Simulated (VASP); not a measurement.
# CaTlBr3 (P6_3/mmc) in VASP: single point with PBEsol

Aim: the single point of CaTlBr3 with PBEsol.

All numbers are computed with VASP 6.6.1; they aren't measurements. Logs are shortened: lines on timing, memory, paths and dates and some standing lists are left out, and cuts for length are marked.

## Step 1: The cell of the first run

It takes space group P6_3/mmc (No. 194, hexagonal). The conventional cell has a = 8.465 Å, b = 8.465 Å, c = 5.235 Å, α = 90.00°, β = 90.00°, γ = 120.00°. Ca (site symmetry -6m2) has 12 Br at 3.27 to 4.26 Å within 4.3 Å. Tl (site symmetry -3m) has 2 Tl at 2.62 Å and 6 Br at 3.21 Å within 3.5 Å. Within 4.3 Å of Br (site symmetry mm2) lie 2 Tl at 3.21 Å and 4 Ca at 3.27 to 4.26 Å and 6 Br at 3.38 to 3.93 Å.

## Step 2: Single point, PBEsol

INCAR reads:

```
SYSTEM = CaTlBr3
PREC = Accurate
ENCUT = 500
EDIFF = 1E-6
ISMEAR = -1
SIGMA = 0.03
LREAL = .False.
LASPH = .True.
NELM = 120
ALGO = Normal
ISIF = 2
LWAVE = .False.
LCHARG = .False.
GGA = PS
NBANDS = 55
GGA_COMPAT = .False.
```

KPOINTS reads:

```
Automatic mesh
0
Gamma
  6 6 6
  0 0 0
```

POSCAR reads:

```
CaTlBr3
1.0
    8.4648156105      0.0000000000      0.0000000000
   -4.2324078053      7.3307453571      0.0000000000
    0.0000000000      0.0000000000      5.2351110639
Ca Tl Br
2 2 6
Direct
    0.6666666667      0.3333333333      0.2500000000
    0.3333333333      0.6666666667      0.7500000000
    0.0000000000      0.0000000000      0.5000000000
    0.0000000000      0.0000000000      0.0000000000
    0.4001733204      0.2000866602      0.7500000000
    0.5998266796      0.7999133398      0.2500000000
    0.7999133398      0.2000866602      0.7500000000
    0.2000866602      0.7999133398      0.2500000000
    0.7999133398      0.5998266796      0.7500000000
    0.2000866602      0.4001733204      0.2500000000
```

Potentials or basis: VASP PAW PBE potentials, release 64 (Ca_sv, Tl_d, Br).

Run with:

```console
$ cat potpaw_PBE.64/Ca_sv/POTCAR potpaw_PBE.64/Tl_d/POTCAR potpaw_PBE.64/Br/POTCAR > POTCAR
$ mpirun -np 1 vasp_std > vasp.out
```

OUTCAR:

```text
SYSTEM = CaTlBr3
   PREC = Accurate
   ENCUT = 500
   EDIFF = 1E-6
   ISMEAR = -1
   LREAL = .False.
   LASPH = .True.
   NELM = 120
   ISIF = 2
   GGA = PS

 ion  position               nearest neighbor table
   1  0.667  0.333  0.250-
   2  0.333  0.667  0.750-
   3  0.000  0.000  0.500-   4 2.62   4 2.62   6 3.21   5 3.21   8 3.21   7 3.21  10 3.21   9 3.21

   4  0.000  0.000  0.000-   3 2.62   3 2.62   6 3.21   5 3.21   8 3.21   7 3.21  10 3.21   9 3.21

   5  0.400  0.200  0.750-   3 3.21   4 3.21
   6  0.600  0.800  0.250-   3 3.21   4 3.21
   7  0.800  0.200  0.750-   3 3.21   4 3.21
   8  0.200  0.800  0.250-   3 3.21   4 3.21
   9  0.800  0.600  0.750-   3 3.21   4 3.21
  10  0.200  0.400  0.250-   3 3.21   4 3.21

  LATTYP: Found a hexagonal cell.
 ALAT       =     8.4648156105
 C/A-ratio  =     0.6184554165

  Lattice vectors:

 A1 = (   8.4648156105,   0.0000000000,   0.0000000000)
 A2 = (  -4.2324078053,   7.3307453571,   0.0000000000)
 A3 = (   0.0000000000,   0.0000000000,   5.2351110639)

Analysis of symmetry for initial positions (statically):
=====================================================================
 Subroutine PRICEL returns:
 Original cell was already a primitive cell.

 Routine SETGRP: Setting up the symmetry group for a
 hexagonal supercell.

 Subroutine GETGRP returns: Found 24 space group operations
 (whereof 12 operations were pure point group operations)
 out of a pool of 24 trial point group operations.

The static configuration has the point symmetry D_3d.
 The point group associated with its full space group is D_6h.

Analysis of symmetry for dynamics (positions and initial velocities):
=====================================================================
 Subroutine PRICEL returns:
 Original cell was already a primitive cell.

 Routine SETGRP: Setting up the symmetry group for a
 hexagonal supercell.

 Subroutine GETGRP returns: Found 24 space group operations
 (whereof 12 operations were pure point group operations)
 out of a pool of 24 trial point group operations.

The dynamic configuration has the point symmetry D_3d.
 The point group associated with its full space group is D_6h.

 Subroutine INISYM returns: Found 24 space group operations
 (whereof 12 operations are pure point group operations),
 and found     1 'primitive' translations

----------------------------------------------------------------------------------------

                                     Primitive cell

  volume of cell :     324.8565

  direct lattice vectors                    reciprocal lattice vectors
     8.464815611  0.000000000  0.000000000     0.118136064  0.068205888  0.000000000
    -4.232407805  7.330745357  0.000000000     0.000000000  0.136411777  0.000000000
     0.000000000  0.000000000  5.235111064     0.000000000  0.000000000  0.191017915

  length of vectors
     8.464815611  8.464815611  5.235111064     0.136411777  0.136411777  0.191017915

  position of ions in fractional coordinates (direct lattice)
     0.666666667  0.333333333  0.250000000
     0.333333333  0.666666667  0.750000000
     0.000000000  0.000000000  0.500000000
     0.000000000  0.000000000  0.000000000
     0.400173320  0.200086660  0.750000000
     0.599826680  0.799913340  0.250000000
     0.799913340  0.200086660  0.750000000
     0.200086660  0.799913340  0.250000000
     0.799913340  0.599826680  0.750000000
     0.200086660  0.400173320  0.250000000

  ion indices of the primitive-cell ions
   primitive index   ion index
                 1           1
                 2           2
                 3           3
                 4           4
                 5           5
                 6           6
                 7           7
                 8           8
                 9           9
                10          10

----------------------------------------------------------------------------------------

 KPOINTS: Automatic mesh

Automatic generation of k-mesh.
 Grid dimensions read from file:
 generate k-points for:    6    6    6

 Generating k-lattice:

  Cartesian coordinates                     Fractional coordinates (reciprocal lattice)
     0.019689344  0.011367648  0.000000000     0.166666667  0.000000000  0.000000000
     0.000000000  0.022735296  0.000000000     0.000000000  0.166666667  0.000000000
     0.000000000  0.000000000  0.031836319     0.000000000  0.000000000  0.166666667

  Length of vectors
     0.022735296  0.022735296  0.031836319

  Shift w.r.t. Gamma in fractional coordinates (k-lattice)
     0.000000000  0.000000000  0.000000000

 Subroutine IBZKPT returns following result:
 ===========================================

 Found     28 irreducible k-points:

 Following reciprocal coordinates:
            Coordinates               Weight
  0.000000  0.000000  0.000000      1.000000
  0.166667  0.000000  0.000000      6.000000
  0.333333  0.000000  0.000000      6.000000
  0.500000 -0.000000  0.000000      3.000000
  0.166667  0.166667  0.000000      6.000000
  0.333333  0.166667  0.000000     12.000000
[... 16 lines left out ...]
  0.166667  0.000000  0.500000      6.000000
  0.333333  0.000000  0.500000      6.000000
 [... further k-points ...]
   k-points           NKPTS =     28   k-points in BZ     NKDIM =     28   number of bands    NBANDS=     55
   number of dos      NEDOS =    301   number of ions     NIONS =     10
   total plane-waves  NPLWV = 163840
   dimension x,y,z NGX =    64 NGY =   64 NGZ =   40
   dimension x,y,z NGXF=   128 NGYF=  128 NGZF=   80
   ions per type =               2   2   6
   NGX,Y,Z   is equivalent  to a cutoff of  12.57, 12.57, 12.70 a.u.
   NGXF,Y,Z  is equivalent  to a cutoff of  25.14, 25.14, 25.40 a.u.
 SYSTEM =  CaTlBr3
   PREC   = accura    normal or accurate (medium, high low for compatibility)
   ISTART =      0    job   : 0-new  1-cont  2-samecut
   ICHARG =      2    charge: 1-file 2-atom 10-const
   ISPIN  =      1    spin polarized calculation?
   LNONCOLLINEAR =      F non collinear calculations
   LSORBIT =      F    spin-orbit coupling
   LASPH  =      T    aspherical Exc in radial PAW
   ENCUT  =  500.0 eV  36.75 Ry    6.06 a.u.  15.43 15.43  9.54*2*pi/ulx,y,z
   NELM   =    120;   NELMIN=  2; NELMDL= -5     # of ELM steps
   EDIFF  = 0.1E-05   stopping-criterion for ELM
   LREAL  =      F    real-space projection
[... 7 lines left out ...]
   TEBEG  =    0.0;   TEEND  =   0.0 temperature during run
   PSTRESS=    0.0 pullay stress
   NELECT =      88.0000    total number of electrons
   NUPDOWN=      -1.0000    fix difference up-down
   EMIN   =  10.00;   EMAX   =-10.00  energy-range for DOS
   EFERMI =   0.00;   METHOD = LEGACY
   ISMEAR =    -1;   SIGMA  =   0.03  broadening in eV -4-tet -1-fermi 0-gaus
   EFERMI_NEDOS =   21; number of points for ismear=-14 and -15
   IALGO  =     38    algorithm
   IMIX   =      4    mixing-type and parameters
     AMIX     =   0.40;   BMIX     =  1.00
     AMIX_MAG =   1.60;   BMIX_MAG =  1.00
  volume/ion in A,a.u.               =      32.49       219.22
  Fermi-wavevector in a.u.,A,eV,Ry     =   1.059266  2.001723 15.266354  1.122045
  Thomas-Fermi vector in A             =   2.194606
   LORBIT       =      0    0 simple, 1 ext, 2 COOP (PROOUT), +10 PAW based schemes
   GGA     = PS    functional components
   LHFCALC =     F    Hartree Fock is set to
   AEXX    =    0.0000 exact exchange contribution
   IVDW    =     0    specifies the selected vdW correction
   LEPSILON=     F    determine dielectric tensor
   LRPA    =     F    only Hartree local field effects (RPA)
 non-spin polarized calculation
  energy-cutoff  :      500.00
  volume of cell :      324.86
 maximum number of plane-waves:      8286
 NGX is ok and might be reduce to    64
   NGX = 31   NGY = 31   NGZ = 19

 number of electron      87.9999994 magnetization

 Free energy of the ion-electron system (eV)
  ---------------------------------------------------
  ext. energy  EPLUGINS =         0.00000000
  ---------------------------------------------------
  free energy    TOTEN  =       -31.53473181 eV

  energy without entropy =      -31.53464483  energy(sigma->0) =      -31.53468832

 E-fermi :   1.9376     XC(G=0):  -8.4973

 val. band max:        1.7468282046   @ k =   0.3333   0.3333   0.0000
 cond. band min:       2.0478052493   @ k =   0.0000   0.0000   0.0000
 fundamental gap:      0.3009770447
 Fermi energy:         1.9375598237

 k-point     1 :       0.0000    0.0000    0.0000
  band No.  band energies     occupation
      1     -40.0973      2.00000
      2     -40.0973      2.00000
      3     -21.1421      2.00000
      4     -21.1421      2.00000
      5     -21.1412      2.00000
      6     -21.1412      2.00000
[... 47 lines left out ...]
     54       5.3765      0.00000
     55       5.3766      0.00000

 k-point     2 :       0.1667    0.0000    0.0000
  band No.  band energies     occupation
      1     -40.0973      2.00000
      2     -40.0973      2.00000
      3     -21.1422      2.00000
      4     -21.1421      2.00000
      5     -21.1413      2.00000
      6     -21.1412      2.00000
[... 47 lines left out ...]
     54       5.3485      0.00000
     55       5.3888      0.00000

 k-point     3 :       0.3333    0.0000    0.0000
  band No.  band energies     occupation
      1     -40.0973      2.00000
      2     -40.0973      2.00000
      3     -21.1423      2.00000
      4     -21.1420      2.00000
      5     -21.1413      2.00000
      6     -21.1411      2.00000
[... 1152 lines left out ...]
 k-point    23 :       0.1667    0.0000    0.5000
  band No.  band energies     occupation
      1     -40.0972      2.00000
      2     -40.0972      2.00000
      3     -21.1407      2.00000
      4     -21.1407      2.00000
      5     -21.1407      2.00000
      6     -21.1407      2.00000
[... 47 lines left out ...]
     54       5.2398      0.00000
     55       5.9952      0.00000

 k-point    24 :       0.3333    0.0000    0.5000
  band No.  band energies     occupation
      1     -40.0972      2.00000
      2     -40.0972      2.00000
      3     -21.1407      2.00000
      4     -21.1407      2.00000
      5     -21.1407      2.00000
      6     -21.1407      2.00000
[... 47 lines left out ...]
     54       5.2969      0.00000
     55       5.7091      0.00000

 [... further k-points ...]

------------------------ aborting loop because EDIFF is reached ----------------------------------------

  FORCE on cell =-STRESS in cart. coord.  units (eV):
  Direction    XX          YY          ZZ          XY          YZ          ZX
  --------------------------------------------------------------------------------------
  -------------------------------------------------------------------------------------
  Total        0.0249327      0.0249327      0.0090039     -0.0000000      0.0000000      0.0000000
  in kB        0.1229669      0.1229669      0.0444069     -0.0000000      0.0000000      0.0000000
  external PRESSURE =       0.0967802 kB  Pullay stress =       0.0000000 kB

 VOLUME and BASIS-vectors are now :
 -----------------------------------------------------------------------------
  energy-cutoff  :      500.00
  volume of cell :      324.86
      direct lattice vectors                 reciprocal lattice vectors
     8.464815611  0.000000000  0.000000000     0.118136064  0.068205888  0.000000000
    -4.232407805  7.330745357  0.000000000     0.000000000  0.136411777  0.000000000
     0.000000000  0.000000000  5.235111064     0.000000000  0.000000000  0.191017915

 POSITION                                       TOTAL-FORCE (eV/Angst)
 -----------------------------------------------------------------------------------
      4.23241      2.44358      1.30878        -0.000000      0.000000     -0.000000
     -0.00000      4.88716      3.92633        -0.000000      0.000000     -0.000000
      0.00000      0.00000      2.61756        -0.000000      0.000000     -0.000000
      0.00000      0.00000      0.00000        -0.000000      0.000000     -0.000000
      2.54055      1.46678      3.92633        -0.002760     -0.001593      0.000000
      1.69186      5.86396      1.30878         0.002760      0.001593     -0.000000
      5.92427      1.46678      3.92633         0.002760     -0.001593      0.000000
     -1.69186      5.86396      1.30878        -0.002760      0.001593     -0.000000
      4.23241      4.39718      3.92633        -0.000000      0.003187     -0.000000
     -0.00000      2.93357      1.30878         0.000000     -0.003187      0.000000
 -----------------------------------------------------------------------------------
    total drift:                                0.000000     -0.000000      0.000000

  FREE ENERGIE OF THE ION-ELECTRON SYSTEM (eV)
  ---------------------------------------------------
  free  energy   TOTEN  =       -31.5347318092 eV

  energy  without entropy=      -31.5346448315  energy(sigma->0) =      -31.53468832
```

Wall time 20 min (1 thread of Intel Xeon 8259CL, shared host); peak memory 0.68 GiB.

What came out:

| Quantity | Value |
| --- | --- |
| Free energy | -31.5347 eV |
| Pressure | 0.0 GPa |
| Largest force | 0.003 eV/Å |
| Band gap on the k mesh | 0.30 eV (least direct gap 0.45 eV) |

Forces on the atoms (eV/Å):
```
Ca   0.000  0.000  0.000
Ca   0.000  0.000  0.000
Tl   0.000  0.000  0.000
Tl   0.000  0.000  0.000
Br  -0.003 -0.002  0.000
Br   0.003  0.002  0.000
Br   0.003 -0.002  0.000
Br  -0.003  0.002  0.000
Br   0.000  0.003  0.000
Br   0.000 -0.003  0.000
```

Levels at points of the mesh, in eV from the valence-band top:
```csv
k point,band 40,band 41,band 42,band 43,band 44,band 45,band 46,band 47,band 48,band 49
"(0.00, 0.00, 0.00)",-1.18,-1.15,-1.15,-0.50,-0.15,0.30,2.03,2.80,2.97,2.97
"(0.50, 0.00, 0.00)",-1.27,-0.96,-0.77,-0.41,-0.01,1.00,2.41,2.90,2.93,3.16
"(0.00, 0.00, 0.50)",-1.33,-1.33,-1.33,-1.14,-1.14,3.15,3.15,3.23,3.23,3.23
"(0.50, 0.00, 0.50)",-1.32,-0.82,-0.82,-0.47,-0.47,3.11,3.11,3.31,3.31,3.44
```

Caveat: the PAW data sets were made with another functional, which shifts forces and pressure a little; spin-orbit coupling is left out, which moves the levels of the heavy elements.
